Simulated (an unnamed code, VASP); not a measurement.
# H6PbCI3N (CH3NH3PbI3): VASP beside the unnamed code, part 2 of 2

Aim: how closely do two programs agree when they are given the same cell, functional and k mesh? The cell is generated by rule, not measured, and may not be a known phase. The cell is taken from a series of runs on this material, whose earlier steps may have relaxed, scaled, displaced or heated it; both programs get it as it stands.

VASP 6.6.1 and the unnamed code.

So far. Step 2 (VASP: single point, HSE06): The gap is read on the k-mesh alone, so it is an upper bound where the band edges lie off the mesh. The k-mesh is coarse for exact exchange; levels may shift by about 0.1 eV on a finer one.

The structure was built from a prototype and need not be the compound's stable phase.

### 3. The unnamed code: single point, HSE06

Level of this step: the unnamed code beside VASP: Kohn-Sham DFT, plane waves, HSE06 (unnamed code).

The unnamed code runs on its default PAW (the set named soft_2) files.

The same cell, functional and mesh now go to the unnamed code, which takes its cutoff from its data sets.

File input.yaml:

```yaml
crystal:
  lattice:
    - [6.2011612532, 0.0214916833, 0.0032272617]
    - [0.0214916833, 6.2709941061, -0.0028709233]
    - [0.0032272617, -0.0028709233, 6.1090437724]
  atoms:
    - { symbol: C, position: [0.9112110935, 0.9576718953, 0.9996988103] }
    - { symbol: "N", position: [0.126346717, 0.0579547956, 0.0002658709] }
    - { symbol: H, position: [0.9323985377, 0.783606171, 0.9983685453] }
    - { symbol: H, position: [0.2162203099, 1.015149571, 0.8617758637] }
    - { symbol: H, position: [0.823409493, 0.0090650962, 0.8525145161] }
    - { symbol: H, position: [0.118950993, 0.2237687831, 0.0012519658] }
    - { symbol: H, position: [0.8233506839, 0.0072511031, 0.1477688963] }
    - { symbol: H, position: [0.2160093061, 1.0138886177, 0.1381943464] }
    - { symbol: Pb, position: [0.4884799531, 0.4861077303, 0.4999309968] }
    - { symbol: I, position: [0.4222418864, 0.5429610874, -2.66964e-05] }
    - { symbol: I, position: [0.4383537462, -0.0159519279, 0.5001482389] }
    - { symbol: I, position: [-0.0264469183, 0.4177691413, 0.4998244199] }
kpoints:
  mp_grid: { grid: [2, 2, 2] }
  band_path:
    path: [[0.0, 0.0, 0.0], [0.5, 0.0, 0.0], [0.5, 0.5, 0.0], [0.5, 0.5, 0.5]]
    npoints: 1
hamiltonian:
  xc: hse06
scf:
  occupations: { method: fixed }
  n_extra_bands: 8
output:
  eigenvalues: true
```

Launch:

```
dft run input.yaml --threads 3 --pin off --max-ram 92160MiB --backend cuda --devices 1 --max-vram 13GiB --events-out ev --progress --plain --runs-dir out
```

Numbers of over 12 decimals in the logs are rounded to 6 here.

What it wrote:

```text
scf.n_extra_bands = 8 over 40 filled bands (N_el = 80.0): the run solves 48 bands
GPUs: using 1 of 1 available (devices: 1).
Engine: dft, x86_64-unknown-linux-gnu
Pseudopotentials: kind: paw
Pseudopotential: C, paw, valence charge 4, recommended cutoff 420 eV (normal), C.paw
Pseudopotential: N, paw, valence charge 5, recommended cutoff 420 eV (normal), N.paw
Pseudopotential: H, paw, valence charge 1, recommended cutoff 420 eV (normal), H.paw
Pseudopotential: Pb, paw, valence charge 14, recommended cutoff 420 eV (normal), Pb.paw
Pseudopotential: I, paw, valence charge 17, recommended cutoff 420 eV (normal), I.paw
Functional definition: HSE06
  parameter a = 0.25
  parameter omega = 0.11/bohr
  exchange = pbe_x - a*pbe_x_sr(omega) + a*exact_x_sr(omega)
  correlation = pbe_c
davidson cushion auto → on  (no smearing: the cushion is to keep the highest requested band from converging to the state above it; pin scf.eigensolver.cushion to override)
device memory: the entry about to start is reckoned to put 3.4 GiB on a device that reports 40.2 GiB free (of which the cap on the GPU budget leaves the run 13.0 GiB)
GPU FFT provider: cuFFT
GPU libraries: cuBLAS 13.8.2, cuFFT 12.4.0, cuSOLVER 12.3.4
Crystal: 12 atoms, lattice volume = 237.562 Å³
Basis set: ecut = 420 eV, 4641 PW (Γ)
Bands: 48, of which v1, the nominal top of the filled ones, is band 40 counted from 1 (39 counted from 0)
Symmetry: 1 space group operations
Space group: P1 (ITA 1), of the structure as read, at distance tolerance 6.2e-5 Å
k-points: 8
Non-local potential: C, projectors of the file, l = 0: 2, l = 1: 2, l = 2: 1
Non-local potential: N, projectors of the file, l = 0: 2, l = 1: 2, l = 2: 1
Non-local potential: H, projectors of the file, l = 0: 2, l = 1: 1
Non-local potential: Pb, projectors of the file, l = 0: 2, l = 1: 2, l = 2: 2, l = 3: 2
Non-local potential: I, projectors of the file, l = 0: 2, l = 1: 2, l = 2: 2, l = 3: 2
PAW form: soft (Blöchl's): semilocal exchange-correlation on the pseudo side does not see the compensation charge
PAW frozen core: C, regenerated for the run's functional, and the local potential with it (the file was generated under x = pbe(κ = 0.804, μ = 0.219515), c = pbe(β = 0.066725))
PAW frozen core: N, regenerated for the run's functional, and the local potential with it (the file was generated under x = pbe(κ = 0.804, μ = 0.219515), c = pbe(β = 0.066725))
PAW frozen core: Pb, regenerated for the run's functional, and the local potential with it (the file was generated under x = pbe(κ = 0.804, μ = 0.219515), c = pbe(β = 0.066725))
PAW frozen core: I, regenerated for the run's functional, and the local potential with it (the file was generated under x = pbe(κ = 0.804, μ = 0.219515), c = pbe(β = 0.066725))
PAW one-centre angular grid: C, 110 points (default); XC on 64 Gauss nodes
PAW one-centre angular grid: N, 110 points (default); XC on 64 Gauss nodes
PAW one-centre angular grid: H, 110 points (default); XC on 64 Gauss nodes
PAW one-centre angular grid: Pb, 590 points (default); XC on 64 Gauss nodes
PAW one-centre angular grid: I, 590 points (default); XC on 96 Gauss nodes
Initial density: superposition of atomic densities (neutral atoms: chi_scale 0, normalization atom), corrected by the library's trained network
Initial wavefunctions: pseudopotential atomic-orbital guess
GPU buffer pool allocated for 91125 grid points (all kernels)
GPU transforms: local potential and band sums: pruned to the plane-wave sphere, on 45×45×45
Functional: x = pbe(κ = 0.804, μ = 0.219515), c = pbe(β = 0.066725), warm-up for x = pbe(κ = 0.804, μ = 0.219515) + 0.25 (exact − pbe) at short range (hse, ω = 0.207870 Å⁻¹), c = pbe(β = 0.066725); HSE06 as pw.x's `hse` composes it (authors' and Libxc's form: `xc: wpbeh`)
SCF iter   1: F=—  HF=-35179.376638 eV  |F-HF|=—  |Δ(HF+E_count)|=         —  Δρ=3.43e-3  dr2=4.73e-2  ethr=1.77e-3  ⟨swp⟩=12.2  Hψ=1760  notcnv=0
preconditioner: auto → none  [insulator: Δε(μ)=1.751 eV  Ē_g=12.768 eV  n_scr=48 (ndim 8)  ℏωp=16.7 eV  f_vac=0.145]
iter 2 solved again at ethr=4.47e-6 eV; its pass at ethr=5.91e-5 eV (dr2=3.58e-3 eV) is discarded
SCF iter   2: F=—  HF=-35179.365056 eV  |F-HF|=—  |Δ(HF+E_count)|=   1.16e-2  Δρ=1.39e-3  dr2=3.53e-3  ethr=4.47e-6  ⟨swp⟩=3.1  Hψ=1966  notcnv=0  defer=1
SCF iter   3: F=—  HF=-35179.364659 eV  |F-HF|=—  |Δ(HF+E_count)|=   3.97e-4  Δρ=6.01e-4  dr2=6.18e-4  ethr=4.41e-6  ⟨swp⟩=3.4  Hψ=991  notcnv=0  defer=1
SCF iter   4: F=-35179.364856 eV  HF=-35179.364859 eV  |F-HF|=3.73e-6  |Δ(HF+E_count)|=   2.01e-4  Δρ=1.08e-4  dr2=2.51e-5  ethr=7.73e-7  ⟨swp⟩=4.2  Hψ=1032  notcnv=0  defer=1
SCF 1 stopped early in 4 iterations: F = -35179.364856 eV  dr2 = 2.51e-5
  greatest PAW one-centre occupation: 0.999 electrons in one spin orbital (limit 2), on the I atom at site 11 (counted from 0), in its partial waves of l = 2
device memory: the entry about to start is reckoned to put 4.1 GiB on a device that reports 40.0 GiB free (of which the cap on the GPU budget leaves the run 13.0 GiB)
GPU FFT provider: cuFFT
GPU libraries: cuBLAS 13.8.2, cuFFT 12.4.0, cuSOLVER 12.3.4
Initial density: handed on by an earlier stage of this run
Initial wavefunctions: those handed on with the density
GPU buffer pool allocated for 91125 grid points (all kernels)
GPU transforms: local potential and band sums: pruned to the plane-wave sphere, on 45×45×45
Functional: x = pbe(κ = 0.804, μ = 0.219515) + 0.25 (exact − pbe) at short range (hse, ω = 0.207870 Å⁻¹), c = pbe(β = 0.066725); HSE06 as pw.x's `hse` composes it (authors' and Libxc's form: `xc: wpbeh`)
Exchange kernel: α = 0.2500, screened, ω = 0.2079 Å⁻¹, Wigner–Seitz truncation, v(0) = 988.7616 eV·Å³, q-mesh 2×2×2, nearest image of the exchange supercell L = 12.22 Å, pair-density grid 30×30×30, without the augmentation charges, whose exchange is taken in its separable form by FFT convolution over the k-point mesh (sized by the pseudopotential files, 45×45×45 at the most), smooth part of the exact exchange by density-matrix convolution in up to 2.82 GiB of GPU memory as planned if the GPU has room (build and FFT work areas not counted)
Frozen-core exchange: fock
SCF iter   1: F=—  HF=-35197.415538 eV  |F-HF|=—  |Δ(HF+E_count)|=         —  Δρ=3.79e-3  dr2=2.93e-2  ethr=3.14e-7  ⟨swp⟩=10.4  Hψ=2217  notcnv=0
preconditioner: auto → none  [insulator: Δε(μ)=2.287 eV  Ē_g=11.937 eV  n_scr=48 (ndim 8)  ℏωp=14.9 eV  f_vac=0.144]
SCF iter   2: F=—  HF=-35197.405928 eV  |F-HF|=—  |Δ(HF+E_count)|=   9.61e-3  Δρ=1.35e-3  dr2=3.64e-3  ethr=3.14e-7  ⟨swp⟩=5.4  Hψ=1459  notcnv=0
SCF iter   3: F=—  HF=-35197.418056 eV  |F-HF|=—  |Δ(HF+E_count)|=   1.21e-2  Δρ=7.10e-4  dr2=9.00e-4  ethr=3.14e-7  ⟨swp⟩=5.6  Hψ=1550  notcnv=0
SCF iter   4: F=—  HF=-35197.417843 eV  |F-HF|=—  |Δ(HF+E_count)|=   2.13e-4  Δρ=1.17e-4  dr2=3.55e-5  ethr=3.14e-7  ⟨swp⟩=4.0  Hψ=1175  notcnv=0
SCF iter   5: F=—  HF=-35197.418001 eV  |F-HF|=—  |Δ(HF+E_count)|=   1.58e-4  Δρ=7.54e-5  dr2=1.96e-5  ethr=2.49e-8  ⟨swp⟩=5.9  Hψ=1406  notcnv=0
SCF iter   6: F=-35197.417994 eV  HF=-35197.417997 eV  |F-HF|=2.44e-6  |Δ(HF+E_count)|=   4.28e-6  Δρ=2.39e-5  dr2=3.30e-6  ethr=2.39e-8  ⟨swp⟩=4.0  Hψ=1162  notcnv=0
SCF 2 stopped early in 6 iterations: F = -35197.417994 eV  dr2 = 3.30e-6
  greatest PAW one-centre occupation: 0.999 electrons in one spin orbital (limit 2), on the I atom at site 9 (counted from 0), in its partial waves of l = 2
hybrid outer 1: dexx = +1.357e-2 eV, tail = 4.31e-5 eV
GPU FFT provider: cuFFT
GPU libraries: cuBLAS 13.8.2, cuFFT 12.4.0, cuSOLVER 12.3.4
GPU buffer pool allocated for 91125 grid points (all kernels)
GPU transforms: local potential and band sums: pruned to the plane-wave sphere, on 45×45×45
Exchange kernel: α = 0.2500, screened, ω = 0.2079 Å⁻¹, Wigner–Seitz truncation, v(0) = 988.7616 eV·Å³, q-mesh 2×2×2, nearest image of the exchange supercell L = 12.22 Å, pair-density grid 30×30×30, without the augmentation charges, whose exchange is taken in its separable form by FFT convolution over the k-point mesh (sized by the pseudopotential files, 45×45×45 at the most), smooth part of the exact exchange by density-matrix convolution in up to 2.82 GiB of GPU memory as planned if the GPU has room (build and FFT work areas not counted)
Frozen-core exchange: fock
SCF iter   1: F=—  HF=-35197.417774 eV  |F-HF|=—  |Δ(HF+E_count)|=         —  Δρ=3.07e-5  dr2=2.87e-6  ethr=2.70e-7  ⟨swp⟩=5.1  Hψ=992  notcnv=0
preconditioner: auto → none  [insulator: Δε(μ)=2.270 eV  Ē_g=11.934 eV  n_scr=48 (ndim 8)  ℏωp=14.9 eV  f_vac=0.147]
iter 2 solved again at ethr=2.23e-10 eV; its pass at ethr=3.11e-9 eV (dr2=1.78e-7 eV) is discarded
SCF iter   2: F=—  HF=-35197.417773 eV  |F-HF|=—  |Δ(HF+E_count)|=   5.78e-7  Δρ=1.11e-5  dr2=2.49e-7  ethr=2.23e-10  ⟨swp⟩=2.5  Hψ=2071  notcnv=0
SCF iter   3: F=-35197.417773 eV  HF=-35197.417773 eV  |F-HF|=4.68e-8  |Δ(HF+E_count)|=   5.31e-7  Δρ=6.03e-6  dr2=7.65e-8  ethr=2.23e-10  ⟨swp⟩=7.0  Hψ=1234  notcnv=0  defer=1
SCF 3 converged in 3 iterations: F = -35197.417773 eV  dr2 = 7.65e-8
hybrid outer 2: dexx = +6.825e-7 eV, tail = 1.75e-7 eV, Δε = 3.41e-3 eV (about 2.65e-4 eV left of the loop's levels)
the search or the solves at the SCF's close seem to have found levels that the self-consistency loop had missed (the run counts 1). By its estimate they hold under 1e-12 electrons; where the run keeps them, the occupations were computed again with them
device memory: the entry about to start is reckoned to put 1.3 GiB on a device that reports 39.8 GiB free (of which the cap on the GPU budget leaves the run 13.0 GiB)
NSCF: frozen V_eff on 4 k-points
hybrid SCF converged: 2 outer / 9 inner (+4 warm-up), last move |dexx| = 6.82e-7 eV, tail = 1.75e-7 eV
Stability not checked: this state was not tested for a lower state beside it, because the functional holds exact exchange (a hybrid, or Hartree-Fock), whose exchange loop this test does not read (fock_operator; see scf.lower_state_search)
Free energy (F): -35197.417774 eV
Frozen-core exchange: fock
Harris-Foulkes:  -35197.417774 eV  (|F-HF|=4.68e-8)
Internal energy: -35197.417774 eV  (E = F + TS)
E sigma→0 (E₀):  -35197.417774 eV
Fermi energy:    3.468512 eV
--- Per-component energies (eV) ---
  E_band       = -1587.434938
  E_kinetic    = 1159.952981
  E_local      = -8971.741555  (includes V_loc(G=0)·N_el)
  E_nonlocal   = 159.283417
  E_hartree    = 4280.410715
  E_xc         = -616.965873
  E_vxc        = -579.699947  (∫ρ·V_xc dr)
  E_exx        = -216.097616  (= α·E_x^exact, valence–valence)
  E_paw        = -25036.131998  (= ΣΔE_a)
  E_vpaw       = -1483.844625  (= ΣTr[D̂ρ^β])
  E_aug_tail   = -0.007511  (compensation charges beyond the density's cutoff)
  E_ewald      = -5955.339319
  E_core_change = -0.781016  (= ΣΔE_core)
  E_smearing   = -0.000000  (= −TS)
  E_closure    = 0.000000  (closes the sum)
  Σ components = -35197.417774   (vs F -35197.417774, Δ=-7.28e-12)
--- Band table (eV; the first three rows and the last of 8) ---
  k-point 0: bands = [... 36 lower, 1.8851, 1.9523, 2.1165, 2.2146, 7.8450, 8.5690, 8.5740, 9.0076, ... 4 higher]
  k-point 1: bands = [... 36 lower, 1.9502, 2.0597, 2.1392, 2.7015, 6.7037, 8.4586, 9.2248, 9.3953, ... 4 higher]
  k-point 2: bands = [... 36 lower, 1.6623, 2.0251, 2.1266, 2.6820, 6.3228, 8.5555, 8.8922, 9.3977, ... 4 higher]
  k-point 7: bands = [... 36 lower, 2.2451, 2.4936, 2.5374, 3.4685, 5.7382, 5.8376, 6.1065, 8.6809, ... 4 higher]
```

It took 19 s on 1 × NVIDIA H100 80GB HBM3 (shared by up to 6 runs) with 3 threads of AMD EPYC 7R13 (Zen 3), shared host; peak memory 1.3 GiB.

The column dr2 measures how far the density is from self-consistency, as an energy; F and HF (Harris–Foulkes) agree once it is small.

### 4. Comparison

Known differences besides the potentials themselves: exact exchange at q = 0 is treated differently, which shows on coarse meshes; VASP keeps PBE cores, the unnamed code makes them for the functional; fixed occupations in the unnamed code, narrow Gaussian smearing in VASP; the data sets hold 80 valence electrons in the unnamed code (on its default PAW (the set named soft_2) files) and 50 in VASP; the cutoff is 420 eV in the unnamed code and 520 eV in VASP; VASP takes a coarser grid for exact exchange (PRECFOCK = Fast). Total energies have different zeros and are not compared.

The two programs side by side:

```tsv
quantity	unnamed code	VASP	difference
gap on the k mesh (eV)	2.270	2.274	-0.005
```

A gap on the mesh is an upper bound, since the band edges may lie between its points; neither run holds spin-orbit coupling, which can move the band edges of a compound of Pb.

### 5. What came out

```
difference in gap on the k mesh (single point, HSE06) : -0.0047 eV
```

**Reading.** The difference in gap on the k mesh is -0.0047 eV (single point, HSE06), within the 0.08 eV picked in this series as the mark of a large difference. The data sets hold unlike numbers of valence electrons (80 in the unnamed code and 50 in VASP), so part of the differences may come from the potentials. Such differences can come from data sets, numerical settings and the points named under the comparisons, not from the functional's error against experiment.

[Lines on the potential files, build, host, timing and source positions are cut from VASP's logs without a mark.]

[Logs are printed without paths, hosts, clocks, repeated set-up lines and the standing remarks that a program may print on its own settings, such as how far it seeks lower states.]

[Hosts, paths, dates, database ids (printed as entryN), source tags and the programs' standing remarks are cut or masked in the printed files.]

[VASP runs that did not converge can be left out without a line of their own.]
